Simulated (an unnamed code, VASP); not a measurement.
# MoS2 in two plane-wave programs

Wanted: the spread between two codes on one cell, functional and k mesh. Of the first pair: The structure shown is the start of the unnamed-code relaxation below; VASP solves that cell, so the two are compared at the walk's first step.

Program: the unnamed code. Level of theory: plane waves, with VASP 6.6.1 beside it; PBE with D3(BJ). Results are calculated unless marked as measured.

## (1) Set-up

The structure is hexagonal, space group P6_3/mmc (No. 194). Conventional cell: a = 3.235 Å, b = 3.235 Å, c = 12.350 Å, α = 90.00°, β = 90.00°, γ = 120.00°. Nearest to S lie 3 Mo at 2.43 Å. Nearest to Mo lie 6 S at 2.43 Å. Farther neighbours and most contacts between anions are not listed.

## (2) the unnamed code: relaxation, PBE with D3(BJ)

The unnamed code runs on its default PAW (the set named soft_2) files.

The two programs are compared at the cell with which this relaxation starts, whose forces are those of its first step.

Contents of input.yaml:

```yaml
crystal:
  lattice:
    - [3.235, 0.0, 0.0]
    - [-1.6175, 2.8015921812, 0.0]
    - [0.0, 0.0, 12.35]
  atoms:
    - { symbol: S, position: [0.3333333333, 0.6666666667, 0.0] }
    - { symbol: Mo, position: [0.0, 0.0, 0.1263157895] }
    - { symbol: S, position: [0.3333333333, 0.6666666667, 0.2526315789] }
    - { symbol: S, position: [0.0, 0.0, 0.5] }
    - { symbol: Mo, position: [0.3333333333, 0.6666666667, 0.6263157895] }
    - { symbol: S, position: [0.0, 0.0, 0.7526315789] }
kpoints:
  mp_grid: { grid: [8, 8, 2] }
scf:
  occupations: { method: fixed }
  max_iter: 120
hamiltonian:
  xc: pbe
  dispersion: d3bj
output: {}
relax:
  f_tol: 0.01
  max_steps: 40
  cell: { fix: [a, b, angles] }
```

On the command line:

```
> dft run input.yaml --threads 4 --pin off --max-ram 10240MiB --backend cpu --events-out ev --progress --plain --runs-dir out
```

Numbers of over 12 decimals in the logs are rounded to 6 here.

Output:

```text
Engine: dft, x86_64-unknown-linux-gnu
Pseudopotentials: kind: paw
Pseudopotential: S, paw, valence charge 6, recommended cutoff 420 eV (normal), S.paw
Pseudopotential: Mo, paw, valence charge 14, recommended cutoff 420 eV (normal), Mo.paw
Functional definition: PBE
  parameter kappa = 0.804
  parameter beta = 0.066725
  exchange = pbe_x(kappa = kappa, mu = beta*pi^2/3)
  correlation = pbe_c(beta = beta)
Crystal: 6 atoms, lattice volume = 111.930 Å³
Basis set: ecut = 420 eV, 2249 PW (Γ), exchange–correlation on 48×48×180 points (8 copies of the dense FFT grid, shifted against one another)
Bands: 32, of which v1, the nominal top of the filled ones, is band 26 counted from 1 (25 counted from 0)
Symmetry: 24 space group operations
Space group: P63/mmc (ITA 194), of the structure as read, at distance tolerance 4.8e-5 Å
k-points: 20 of 128
Non-local potential: S, projectors of the file, l = 0: 2, l = 1: 2, l = 2: 2
Non-local potential: Mo, projectors of the file, l = 0: 3, l = 1: 2, l = 2: 2, l = 3: 1
PAW form: soft (Blöchl's): semilocal exchange-correlation on the pseudo side does not see the compensation charge
PAW one-centre angular grid: S, 110 points (default); XC on 64 Gauss nodes
PAW one-centre angular grid: Mo, 590 points (default); XC on 64 Gauss nodes
Initial density: superposition of atomic densities (neutral atoms: chi_scale 0, normalization atom), corrected by the library's trained network
Initial wavefunctions: pseudopotential atomic-orbital guess
Functional: x = pbe(κ = 0.804, μ = 0.219515), c = pbe(β = 0.066725)
SCF iter   1: F=—  HF=-13527.927122 eV  |F-HF|=—  |Δ(HF+E_count)|=         —  Δρ=5.18e-3  dr2=7.39e-3  ethr=1.77e-3  ⟨swp⟩=5.0  Hψ=2323  notcnv=0  defer=59
preconditioner: auto → Resta (q_TF=auto, 2.401 Å⁻¹)  ε∞=8.8  [insulator: Δε(μ)=0.934 eV  Ē_g=7.533 eV  n_scr=26 (ndim 8)  ℏωp=21.1 eV  f_vac=0.021  ε∞_Penn≈8.8]
SCF iter   2: F=—  HF=-13527.936331 eV  |F-HF|=—  |Δ(HF+E_count)|=   9.21e-3  Δρ=2.97e-3  dr2=2.32e-3  ethr=1.42e-5  ⟨swp⟩=2.0  Hψ=1202  notcnv=0  defer=78
SCF iter   3: F=—  HF=-13527.940914 eV  |F-HF|=—  |Δ(HF+E_count)|=   4.58e-3  Δρ=3.52e-4  dr2=3.44e-4  ethr=4.47e-6  ⟨swp⟩=2.0  Hψ=970  notcnv=0  defer=78
SCF iter   4: F=—  HF=-13527.940886 eV  |F-HF|=—  |Δ(HF+E_count)|=   2.72e-5  Δρ=1.09e-4  dr2=8.93e-6  ethr=6.61e-7  ⟨swp⟩=2.0  Hψ=830  notcnv=0  defer=30
SCF iter   5: F=—  HF=-13527.940936 eV  |F-HF|=—  |Δ(HF+E_count)|=   4.95e-5  Δρ=4.43e-5  dr2=2.66e-6  ethr=1.72e-8  ⟨swp⟩=2.0  Hψ=941  notcnv=0  defer=28
SCF iter   6: F=—  HF=-13527.940937 eV  |F-HF|=—  |Δ(HF+E_count)|=   1.33e-6  Δρ=1.36e-5  dr2=2.63e-7  ethr=5.12e-9  ⟨swp⟩=2.1  Hψ=837  notcnv=0  defer=28
SCF iter   7: F=-13527.940937 eV  HF=-13527.940937 eV  |F-HF|=2.45e-9  |Δ(HF+E_count)|=   1.34e-7  Δρ=2.20e-6  dr2=7.19e-9  ethr=1.92e-10  ⟨swp⟩=4.0  Hψ=2121  notcnv=0
SCF 1 converged in 7 iterations: F = -13527.940937 eV  dr2 = 7.19e-9
  greatest PAW one-centre occupation: 0.998 electrons in one spin orbital (limit 2), on the Mo atom at site 4 (counted from 0), in its partial waves of l = 0
relax step   1: F+E_penalty+E_count = -13527.94093738 eV  Δ(F+E_penalty+E_count) = +0.000e0 eV  max|allowed force component| = 3.412e-1 eV/Å  Δτ_max = 0.0000 Å  P = -6.675 GPa  Ω = 111.930 Å³  fix = [a, b, alpha, beta, gamma]  reactions: a -7.916, b -7.916 GPa  (7 SCF iters, dr2 threshold 1.00e-7 eV, accepted)
[...]
relax step   2: F+E_penalty+E_count = -13527.96633536 eV  Δ(F+E_penalty+E_count) = -2.540e-2 eV  max|allowed force component| = 1.595e-1 eV/Å  Δτ_max = 0.0227 Å  P = -3.824 GPa  Ω = 108.145 Å³  energy of the carried Pulay correction = +3.952e-4 eV  fix = [a, b, alpha, beta, gamma]  reactions: a -6.513, b -6.513 GPa  (6 SCF iters, dr2 threshold 6.00e-7 eV, accepted)
[...]
relax step   3: F+E_penalty+E_count = -13527.96918875 eV  Δ(F+E_penalty+E_count) = -2.853e-3 eV  max|allowed force component| = 1.976e-2 eV/Å  Δτ_max = 0.0040 Å  P = -4.733 GPa  Ω = 108.558 Å³  energy of the carried Pulay correction = +3.515e-4 eV  fix = [a, b, alpha, beta, gamma]  reactions: a -7.031, b -7.031 GPa  (5 SCF iters, dr2 threshold 6.00e-7 eV, accepted)
[...]
relax step   4: F+E_penalty+E_count = -13527.96920903 eV  Δ(F+E_penalty+E_count) = -2.028e-5 eV  max|allowed force component| = 2.968e-3 eV/Å  Δτ_max = 0.0029 Å  P = -4.652 GPa  Ω = 108.686 Å³  energy of the carried Pulay correction = +3.380e-4 eV  fix = [a, b, alpha, beta, gamma]  reactions: a -6.970, b -6.970 GPa  (5 SCF iters, dr2 threshold 4.58e-8 eV, accepted)
[...]
relax step   5: F+E_penalty+E_count = -13527.96883885 eV  Δ(F+E_penalty+E_count) = +3.702e-4 eV  max|allowed force component| = 2.978e-3 eV/Å  Δτ_max = 0.0000 Å  P = -4.652 GPa  Ω = 108.686 Å³  fix = [a, b, alpha, beta, gamma]  reactions: a -6.969, b -6.969 GPa  stress off target by 1.60e-2 GPa on what of the cell is left free  SCF on the basis re-selected at this cell (its energy is not comparable with the rows above)  (7 SCF iters)
basis re-selected at this cell: Δ(F+E_penalty+E_count) = +3.702e-4 eV, ΔP = +0.001 GPa vs the last step (what re-selecting the basis moved, of the pressure what is left beyond the Pulay correction that the steps carried, after the strain that the cell walked since its last selection, with what the two solves' SCF thresholds leave and, on support functions, any second-order correction that the steps lacked; it is no measure of the basis error at this ecutwfc). The dense FFT grid was sized anew with the basis: this SCF ran on 24×24×81 points, the steps before it on 24×24×90, so part of this shift can come from that change (see relax.cell in the input reference). [rest of the remark cut]
SCF converged after 7 iterations
Free energy (F): -13527.968839 eV
Harris-Foulkes:  -13527.968839 eV  (|F-HF|=1.82e-12)
Internal energy: -13527.968839 eV  (E = F + TS)
E sigma→0 (E₀):  -13527.968839 eV
Fermi energy:    10.920497 eV
--- Per-component energies (eV) ---
  E_band       = -322.065148
  E_kinetic    = 1308.704276
  E_local      = -3782.459042  (includes V_loc(G=0)·N_el)
  E_nonlocal   = 398.288958
  E_hartree    = 1434.150046
  E_xc         = -755.814205
  E_vxc        = -808.425315  (∫ρ·V_xc dr)
  E_paw        = -8802.889202  (= ΣΔE_a)
  E_vpaw       = -306.474419  (= ΣTr[D̂ρ^β])
  E_aug_tail   = 0.000095  (compensation charges beyond the density's cutoff)
  E_ewald      = -3325.444498
  E_disp       = -2.505266  (pairwise vdW)
  E_smearing   = -0.000000  (= −TS)
  E_closure    = -0.000000  (closes the sum)
  Σ components = -13527.968839   (vs F -13527.968839, Δ=0.00e0)
--- Forces (eV/Å), atoms counted from 1 ---
  atom   1  S      0.00000000     0.00000000    -0.00297824
  atom   2  Mo    -0.00000000     0.00000000     0.00000000
  atom   3  S      0.00000000     0.00000000     0.00297824
  atom   4  S     -0.00000000    -0.00000000    -0.00297824
  atom   5  Mo     0.00000000    -0.00000000     0.00000000
  atom   6  S     -0.00000000    -0.00000000     0.00297824
  max |Σ_I F_I| component: 2.31e-18 eV/Å
--- Stress (GPa, compression-positive) ---
       -6.969322       0.000000       0.000000
        0.000000      -6.969322       0.000000
        0.000000       0.000000      -0.016031
  P = ⅓ Tr σ = -4.6516 GPa (-46.516 kbar)
--- Relaxed structure (4 steps of the walk, 4 accepted, 1 SCFs on fresh bases) ---
  F+E_penalty+E_count = -13527.96883885 eV   max|allowed force component| = 2.978e-3 eV/Å   (the final SCF, on the basis selected at the relaxed cell)
  cell:  # Å, volume = 108.6856 Å³
    - [3.235000, 0, 0.0]
    - [-1.617500, 2.801592, 0.0]
    - [0.0, 0.0, 11.992032]
  atoms:
    - { symbol: S, position: [0.333333, 0.666667, -0.00192975] }
    - { symbol: Mo, position: [9.25185853962003e-18, -5.08852219630634e-17, 0.126316] }
    - { symbol: S, position: [0.333333, 0.666667, 0.254561] }
    - { symbol: S, position: [9.25185853962003e-18, -5.08852219630634e-17, 0.498070] }
    - { symbol: Mo, position: [0.333333, 0.666667, 0.626316] }
    - { symbol: S, position: [9.25185853962003e-18, -5.08852219630634e-17, 0.754561] }
```

Wall time 3.2 s (4 threads of Intel Xeon Platinum 8488C (Sapphire Rapids), shared host); peak memory 0.52 GiB.

## (3) VASP: single point, PBE with D3(BJ), start cell, pair 1

The same cell, functional and mesh now go to VASP, with its own data sets.

Lines of VASP's logs that name or quote its potential files are left out.

Contents of INCAR:

```
SYSTEM = MoS2
PREC = Accurate
ENCUT = 400
EDIFF = 1E-06
NELM = 120
ISMEAR = 0
SIGMA = 0.01
LREAL = .FALSE.
ALGO = Normal
GGA = PE
IVDW = 12
NBANDS = 32
LASPH = .TRUE.
LORBIT = 11
LWAVE = .FALSE.
LCHARG = .FALSE.
ISIF = 2
GGA_COMPAT = .FALSE.
EFERMI = MIDGAP
KPAR = 2
```

Contents of POSCAR:

```
MoS2
1.0
    3.2350000000      0.0000000000      0.0000000000
   -1.6175000000      2.8015920000      0.0000000000
    0.0000000000      0.0000000000     12.3500000000
S Mo
4 2
Direct
    0.3333333333      0.6666666667      0.0000000000
    0.3333333333      0.6666666667      0.2526315789
    0.0000000000      0.0000000000      0.5000000000
    0.0000000000      0.0000000000      0.7526315789
    0.0000000000      0.0000000000      0.1263157895
    0.3333333333      0.6666666667      0.6263157895
```

Contents of KPOINTS:

```
Automatic mesh
0
Gamma
8 8 2
0 0 0
```

The projector-augmented-wave data sets are S and Mo_sv (PBE family, release 64).

On the command line:

```
> mpirun -np 2 vasp_std
```

Output:

```text
[banner, memory and clock lines left out]
running    2 mpi-ranks, on    1 nodes
 distrk:  each k-point on    1 cores,    2 groups
 distr:  one band on    1 cores,    1 groups

 POSCAR found type information on POSCAR S Mo
 POSCAR found :  2 types and       6 ions
 LDA part: xc-table for (Slater+PW92), standard interpolation
 POSCAR, INCAR and KPOINTS ok, starting setup
 FFT: planning ... GRIDC
 FFT: planning ... GRID_SOFT
 FFT: planning ... GRID
 WAVECAR not read
 entering main loop
       N       E                     dE             d eps       ncg     rms          rms(c)
DAV:   1     0.373536085358E+03    0.37354E+03   -0.25973E+04  1448   0.125E+03
DAV:   2    -0.277968567928E+02   -0.40133E+03   -0.39041E+03  1656   0.346E+02
DAV:   3    -0.463529384841E+02   -0.18556E+02   -0.18399E+02  1656   0.675E+01
DAV:   4    -0.467456354273E+02   -0.39270E+00   -0.39184E+00  1568   0.970E+00
DAV:   5    -0.467561466884E+02   -0.10511E-01   -0.10505E-01  1640   0.149E+00    0.311E+01
DAV:   6    -0.445136433651E+02    0.22425E+01   -0.23954E+01  1400   0.258E+01    0.131E+01
DAV:   7    -0.439087993734E+02    0.60484E+00   -0.98077E+00  1472   0.165E+01    0.754E+00
DAV:   8    -0.435745162959E+02    0.33428E+00   -0.13995E+00  1648   0.660E+00    0.275E+00
DAV:   9    -0.435860424958E+02   -0.11526E-01   -0.14248E-01  1656   0.181E+00    0.123E+00
DAV:  10    -0.435771052431E+02    0.89373E-02   -0.60455E-02  1600   0.139E+00    0.362E-01
DAV:  11    -0.435771500055E+02   -0.44762E-04   -0.23076E-03  1544   0.271E-01    0.210E-01
DAV:  12    -0.435769935662E+02    0.15644E-03   -0.80322E-04  1648   0.145E-01    0.696E-02
DAV:  13    -0.435770008730E+02   -0.73068E-05   -0.14538E-04  1680   0.625E-02    0.949E-03
DAV:  14    -0.435770045595E+02   -0.36865E-05   -0.11455E-05  1504   0.181E-02    0.130E-02
DAV:  15    -0.435770051922E+02   -0.63267E-06   -0.25423E-06  1360   0.892E-03
   1 F= -.46006715E+02 E0= -.46006715E+02  d E =0.000000E+00
```

(Part 1 of 2 ends here.)

[Lines on the potential files, build, host, timing and source positions are cut from VASP's logs without a mark.]

[Logs are printed without paths, hosts, clocks, repeated set-up lines and the standing remarks that a program may print on its own settings, such as how far it seeks lower states.]

[Hosts, paths, dates, database ids (printed as entryN), source tags and the programs' standing remarks are cut or masked in the printed files.]

[VASP runs that did not converge can be left out without a line of their own.]
